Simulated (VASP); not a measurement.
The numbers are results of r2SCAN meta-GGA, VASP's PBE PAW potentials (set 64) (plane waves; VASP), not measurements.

VASP input:

POSCAR:
```
Co
1
    2.4631051256    -4.2662236684     0.0000000000
    1.2315525628     2.1331118342     0.0000000000
    0.0000000000     0.0000000000     4.0157374022
Co
4
Direct
  0.1666665000   0.6666670000   0.2500000000
  0.6666665000   0.6666670000   0.2500000000
  0.3333335000   0.3333330000   0.7500000000
  0.8333335000   0.3333330000   0.7500000000
```

File KPOINTS:
```
Automatic mesh
0
Gamma
9 18 10
0 0 0
```

INCAR:
```
SYSTEM = Co
PREC = Accurate
ENCUT = 400
EDIFF = 1E-6
NELM = 100
ALGO = Normal
LREAL = .FALSE.
LASPH = .TRUE.
ISMEAR = 0
SIGMA = 0.05
METAGGA = R2SCAN
LMIXTAU = .TRUE.
LMAXMIX = 4
ISPIN = 2
MAGMOM = 1.7 -1.7 1.7 -1.7
LORBIT = 11
LWAVE = .FALSE.
LCHARG = .FALSE.
ISIF = 2
```

POTCAR, in this order: Co (PBE.64 set). Program: vasp_std.

What VASP printed:

File OSZICAR:
```
       N       E                     dE             d eps       ncg     rms          rms(c)
DAV:   1     0.188522322116E+03    0.18852E+03   -0.14413E+04 26432   0.192E+03
DAV:   2    -0.458357717572E+02   -0.23436E+03   -0.22772E+03 26922   0.379E+02
DAV:   3    -0.619468527257E+02   -0.16111E+02   -0.15346E+02 33372   0.128E+02
DAV:   4    -0.627819339480E+02   -0.83508E+00   -0.78587E+00 31674   0.260E+01
DAV:   5    -0.628045925693E+02   -0.22659E-01   -0.22613E-01 35434   0.387E+00    0.247E+01
DAV:   6    -0.531345269782E+02    0.96701E+01   -0.95131E+01 29004   0.144E+02    0.167E+01
DAV:   7    -0.515164979133E+02    0.16180E+01   -0.10387E+01 27452   0.486E+01    0.705E+00
DAV:   8    -0.515775720490E+02   -0.61074E-01   -0.52689E-01 33492   0.819E+00    0.247E+00
DAV:   9    -0.515415856833E+02    0.35986E-01   -0.46985E-02 38670   0.343E+00    0.109E+00
DAV:  10    -0.515358960760E+02    0.56896E-02   -0.51485E-02 30426   0.311E+00    0.256E-01
DAV:  11    -0.515379511419E+02   -0.20551E-02   -0.85625E-03 33772   0.110E+00    0.251E-01
DAV:  12    -0.515387671851E+02   -0.81604E-03   -0.50767E-03 38608   0.102E+00    0.132E-01
DAV:  13    -0.515390436470E+02   -0.27646E-03   -0.63278E-04 33622   0.349E-01    0.855E-02
DAV:  14    -0.515394523159E+02   -0.40867E-03   -0.35932E-03 44178   0.654E-01    0.429E-02
DAV:  15    -0.515394938586E+02   -0.41543E-04   -0.38072E-04 40208   0.209E-01    0.421E-02
DAV:  16    -0.515395016041E+02   -0.77455E-05   -0.78532E-05 41538   0.924E-02    0.314E-02
DAV:  17    -0.515395009006E+02    0.70343E-06   -0.17225E-05 31740   0.460E-02    0.115E-02
DAV:  18    -0.515395004444E+02    0.45627E-06   -0.38938E-06 16160   0.244E-02
   1 F= -.51539500E+02 E0= -.51536362E+02  d E =-.627712E-02  mag=    -0.0000
```

File OUTCAR:
```
------------------------ aborting loop because EDIFF is reached ----------------------------------------
  FORCE on cell =-STRESS in cart. coord.  units (eV):
  Direction    XX          YY          ZZ          XY          YZ          ZX
  --------------------------------------------------------------------------------------
  Total        2.1826120     -0.1692585     -0.8984873     -2.0367798      0.0000000      0.0000000
  in kB       82.8696013     -6.4264215    -34.1138430    -77.3326312      0.0000000      0.0000000
  external PRESSURE =      14.1097790 kB  Pullay stress =       0.0000000 kB
  volume of cell :       42.20
      direct lattice vectors                 reciprocal lattice vectors
     2.463105126 -4.266223668  0.000000000     0.202995802 -0.117199669  0.000000000
     1.231552563  2.133111834  0.000000000     0.405991604  0.234399337  0.000000000
     0.000000000  0.000000000  4.015737402     0.000000000  0.000000000  0.249020267
 POSITION                                       TOTAL-FORCE (eV/Angst)
 -----------------------------------------------------------------------------------
      1.23155      0.71104      1.00393         0.279941     -0.161624     -0.000000
      2.46311     -1.42207      1.00393         0.279941     -0.161624     -0.000000
      1.23155     -0.71104      3.01180        -0.279941      0.161624      0.000000
      2.46311     -2.84415      3.01180        -0.279941      0.161624      0.000000
 -----------------------------------------------------------------------------------
    total drift:                                0.000001     -0.000008     -0.000047
  FREE ENERGIE OF THE ION-ELECTRON SYSTEM (eV)
  ---------------------------------------------------
  free  energy   TOTEN  =       -51.5395004444 eV

  energy  without entropy=      -51.5332233231  energy(sigma->0) =      -51.53636188

 total charge

# of ion       s       p       d       tot
------------------------------------------
    1        0.527   0.591   7.237   8.355
    2        0.527   0.591   7.237   8.355
    3        0.527   0.591   7.237   8.355
    4        0.527   0.591   7.237   8.355
--------------------------------------------------
tot          2.109   2.365  28.947  33.421

 magnetization (x)

# of ion       s       p       d       tot
------------------------------------------
    1        0.006   0.003   1.646   1.655
    2       -0.006  -0.003  -1.646  -1.655
    3        0.006   0.003   1.646   1.655
    4       -0.006  -0.003  -1.646  -1.655
--------------------------------------------------
tot          0.000   0.000   0.000   0.000
```
(Selected blocks of OUTCAR.)

This is hcp Co in a trial antiferromagnetic order, not its ferromagnetic ground state. The structure was not relaxed in this order, so forces and an anisotropic stress remain.
